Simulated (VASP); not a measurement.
# EuBe2 (Fm-3m) in VASP: a series of runs

One crystal, EuBe2, is run at these levels: PBE; tasks: single point, relaxation of cell and atoms.

All numbers are computed with VASP 6.6.1; they aren't measurements. Logs are shortened: lines on timing, memory, paths and dates and some standing lists are left out, and cuts for length are marked.

**1. The cell of the first run**

It takes space group Fm-3m (No. 225, cubic). Conventional cell: a = 6.453 Å, b = 6.453 Å, c = 6.453 Å, α = 90.00°, β = 90.00°, γ = 90.00°. Around Eu (site symmetry m-3m) lie 8 Be at 2.79 Å. Be (site symmetry -43m) has 4 Eu at 2.79 Å as nearest neighbours.

The cell was built by a generator and needn't be a form met in nature.

**2. Single point, PBE, collinear spin, typed start (species swapped into the CeO2 type (Fm-3m, No. 225))**

Contents of INCAR:

```
PREC     = Accurate       # precision mode
ENCUT    = 520            # plane-wave cutoff, eV
EDIFF    = 1E-6           # SCF threshold, eV
ISMEAR   = 0              # smearing method
SIGMA    = 0.1            # smearing width, eV
LREAL    = F              # projectors in reciprocal space
LASPH    = T              # aspherical terms in the spheres
NELM     = 150            # most SCF steps
ALGO     = Fast           # electronic algorithm
ISIF     = 2              # what is computed and relaxed
LWAVE    = F              # write WAVECAR
LCHARG   = F              # write CHGCAR
ISPIN    = 2              # spin polarisation
MAGMOM   = 7 0 0          # initial moments
LORBIT   = 11             # projections on sites
LMAXMIX  = 6              # l up to which the mixer works
GGA      = PE             # functional
NBANDS   = 22             # bands
```

Contents of KPOINTS:

```
Automatic mesh
0
Gamma
  6 6 6
```

Contents of POSCAR:

```
EuBe2
1.0
    0.0000000000      3.2267430237      3.2267430237
    3.2267430237      0.0000000000      3.2267430237
    3.2267430237      3.2267430237      0.0000000000
Eu Be
1 2
Direct
    0.0000000000      0.0000000000      0.0000000000
    0.2500000000      0.2500000000      0.2500000000
    0.7500000000      0.7500000000      0.7500000000
```

Potentials or basis: VASP PAW PBE potentials, release 64 (Eu, Be).

Started as:

```sh
cat potpaw_PBE.64/Eu/POTCAR potpaw_PBE.64/Be/POTCAR > POTCAR
mpirun -np 1 vasp_std > vasp.out
```

OUTCAR:

```text
PREC = Accurate
   ENCUT = 520
   EDIFF = 1E-6
   ISMEAR = 0
   LREAL = F
   LASPH = T
   NELM = 150
   ISIF = 2
   ISPIN = 2
   LORBIT = 11
   GGA = PE

 ion  position               nearest neighbor table
   1  0.000  0.000  0.000-   2 2.79   3 2.79   3 2.79   3 2.79   3 2.79   2 2.79   2 2.79   2 2.79

   2  0.250  0.250  0.250-   1 2.79   1 2.79   1 2.79   1 2.79
   3  0.750  0.750  0.750-   1 2.79   1 2.79   1 2.79   1 2.79

  LATTYP: Found a face centered cubic cell.
 ALAT       =     6.4534860474

  Lattice vectors:

 A1 = (   0.0000000000,   3.2267430237,   3.2267430237)
 A2 = (   3.2267430237,   0.0000000000,   3.2267430237)
 A3 = (   3.2267430237,   3.2267430237,   0.0000000000)

Analysis of symmetry for initial positions (statically):
=====================================================================
 Subroutine PRICEL returns:
 Original cell was already a primitive cell.

 Routine SETGRP: Setting up the symmetry group for a
 face centered cubic supercell.

 Subroutine GETGRP returns: Found 48 space group operations
 (whereof 48 operations were pure point group operations)
 out of a pool of 48 trial point group operations.

The static configuration has the point symmetry O_h .

Analysis of symmetry for dynamics (positions and initial velocities):
=====================================================================
 Subroutine PRICEL returns:
 Original cell was already a primitive cell.

 Routine SETGRP: Setting up the symmetry group for a
 face centered cubic supercell.

 Subroutine GETGRP returns: Found 48 space group operations
 (whereof 48 operations were pure point group operations)
 out of a pool of 48 trial point group operations.

The dynamic configuration has the point symmetry O_h .

Analysis of structural, dynamic, and magnetic symmetry:
=====================================================================
 Subroutine PRICEL returns:
 Original cell was already a primitive cell.

 Routine SETGRP: Setting up the symmetry group for a
 face centered cubic supercell.

 Subroutine GETGRP returns: Found 48 space group operations
 (whereof 48 operations were pure point group operations)
 out of a pool of 48 trial point group operations.

The overall configuration has the point symmetry O_h .

 Subroutine INISYM returns: Found 48 space group operations
 (whereof 48 operations are pure point group operations),
[... 113 lines left out ...]
   LORBIT       =     11    0 simple, 1 ext, 2 COOP (PROOUT), +10 PAW based schemes
   GGA     = PE    functional components
   LHFCALC =     F    Hartree Fock is set to
   AEXX    =    0.0000 exact exchange contribution
   IVDW    =     0    specifies the selected vdW correction
   LEPSILON=     F    determine dielectric tensor
   LRPA    =     F    only Hartree local field effects (RPA)
 spin polarized calculation
 RMM-DIIS sequential band-by-band and
 Gauss-broadening in eV      SIGMA  =   0.10
  energy-cutoff  :      520.00
  volume of cell :       67.19
 maximum number of plane-waves:      1821
 NGX is ok and might be reduce to    36
   NGX = 17   NGY = 17   NGZ = 17

 number of electron      21.0000003 magnetization       7.3569094

 Free energy of the ion-electron system (eV)
  ---------------------------------------------------
  ext. energy  EPLUGINS =         0.00000000
  ---------------------------------------------------
  free energy    TOTEN  =       -15.40487062 eV

  energy without entropy =      -15.38440854  energy(sigma->0) =      -15.39463958

 E-fermi :   1.6529     XC(G=0):  -8.9422

 val. band max:        1.6510456913   @ k =   0.3333   0.1667   0.0000
 cond. band min:       1.6665650019   @ k =   0.3333   0.3333   0.0000
 fundamental gap:      0.0155193105
 Fermi energy:         1.6529294160

 spin component 1

 k-point     1 :       0.0000    0.0000    0.0000
  band No.  band energies     occupation
      1     -39.3137      1.00000
      2     -18.0047      1.00000
      3     -18.0047      1.00000
      4     -18.0047      1.00000
      5      -3.9372      1.00000
      6       0.8447      1.00000
[... 389 lines left out ...]
     21       8.2543      0.00000
     22      10.1912      0.00000
 Fermi energy:         1.6529294160

 spin component 2

 k-point     1 :       0.0000    0.0000    0.0000
  band No.  band energies     occupation
      1     -36.2812      1.00000
      2     -15.7963      1.00000
      3     -15.7963      1.00000
      4     -15.7963      1.00000
      5      -3.4751      1.00000
      6       1.4333      0.99905
[... 389 lines left out ...]
     21       8.9077      0.00000
     22      11.4297      0.00000

------------------------ aborting loop because EDIFF is reached ----------------------------------------

  FORCE on cell =-STRESS in cart. coord.  units (eV):
  Direction    XX          YY          ZZ          XY          YZ          ZX
  --------------------------------------------------------------------------------------
  -------------------------------------------------------------------------------------
  Total        0.0876878      0.0876878      0.0876878     -0.0000000      0.0000000      0.0000000
  in kB        2.0908673      2.0908673      2.0908673     -0.0000000      0.0000000      0.0000000
  external PRESSURE =       2.0908673 kB  Pullay stress =       0.0000000 kB

 VOLUME and BASIS-vectors are now :
 -----------------------------------------------------------------------------
  energy-cutoff  :      520.00
  volume of cell :       67.19
      direct lattice vectors                 reciprocal lattice vectors
     0.000000000  3.226743024  3.226743024    -0.154955011  0.154955011  0.154955011
     3.226743024  0.000000000  3.226743024     0.154955011 -0.154955011  0.154955011
     3.226743024  3.226743024  0.000000000     0.154955011  0.154955011 -0.154955011

 POSITION                                       TOTAL-FORCE (eV/Angst)
 -----------------------------------------------------------------------------------
      0.00000      0.00000      0.00000        -0.000000      0.000000     -0.000000
      1.61337      1.61337      1.61337        -0.000000     -0.000000      0.000000
      4.84011      4.84011      4.84011         0.000000      0.000000     -0.000000
 -----------------------------------------------------------------------------------
    total drift:                               -0.000000      0.000000      0.000000

  FREE ENERGIE OF THE ION-ELECTRON SYSTEM (eV)
  ---------------------------------------------------
  free  energy   TOTEN  =       -15.4048706190 eV

  energy  without entropy=      -15.3844085367  energy(sigma->0) =      -15.39463958

 total charge

# of ion       s       p       d       f       tot
--------------------------------------------------
    1        2.055   5.711   0.557   6.460  14.783
    2        0.523   0.320   0.000   0.000   0.843
    3        0.523   0.320   0.000   0.000   0.843
--------------------------------------------------
tot          3.102   6.350   0.557   6.460  16.469

 magnetization (x)

# of ion       s       p       d       f       tot
--------------------------------------------------
    1       -0.006  -0.097   0.170   6.448   6.515
    2       -0.002   0.083   0.000   0.000   0.082
    3       -0.002   0.083   0.000   0.000   0.082
--------------------------------------------------
tot         -0.010   0.070   0.170   6.448   6.678
```

OSZICAR:

```text
N       E                     dE             d eps       ncg     rms          rms(c)
DAV:   1     0.123557937078E+03    0.12356E+03   -0.76081E+03  1874   0.355E+03
DAV:   2     0.899438576287E+01   -0.11456E+03   -0.10029E+03  1968   0.316E+02
DAV:   3    -0.103701256005E+02   -0.19365E+02   -0.18798E+02  1980   0.968E+01
[... 24 lines left out ...]
RMM:  28    -0.154048606898E+02   -0.42853E-05   -0.38846E-05  2220   0.102E-01    0.176E-02
RMM:  29    -0.154048641394E+02   -0.34496E-05   -0.29270E-05  2114   0.916E-02    0.113E-02
RMM:  30    -0.154048666286E+02   -0.24892E-05   -0.21941E-05  2028   0.799E-02    0.148E-02
RMM:  31    -0.154048684008E+02   -0.17722E-05   -0.16605E-05  1978   0.703E-02    0.771E-03
RMM:  32    -0.154048696816E+02   -0.12808E-05   -0.11557E-05  1879   0.623E-02    0.233E-03
RMM:  33    -0.154048706190E+02   -0.93742E-06   -0.86145E-06  1833   0.553E-02
   1 F= -.15404871E+02 E0= -.15394640E+02  d E =-.204621E-01  mag=     7.3569
```

It took 2.4 min on 1 thread of Intel Xeon Platinum 8259CL at 2.50GHz (Skylake/Cascade Lake), shared host; peak memory 0.27 GiB.

Results:

```
Free energy                                           : -15.4049 eV
Pressure                                              : 0.2 GPa
Band gap on the k mesh                                : none (metal or under the smearing width)
Net moment                                            : 7.36 μB per cell
Site moments                                          : Eu +6.51; Be +0.08 μB
Valence electrons inside the program's atomic spheres : Eu 14.78; Be 0.84
```

Caveat: spin-orbit coupling is left out, which moves the levels of the heavy elements; without U or exact exchange the f levels are misplaced, which can close gaps and shift moments and volumes. The state reached can hang on the start; a lower one may exist.

(Continued in part 2 of 2.)
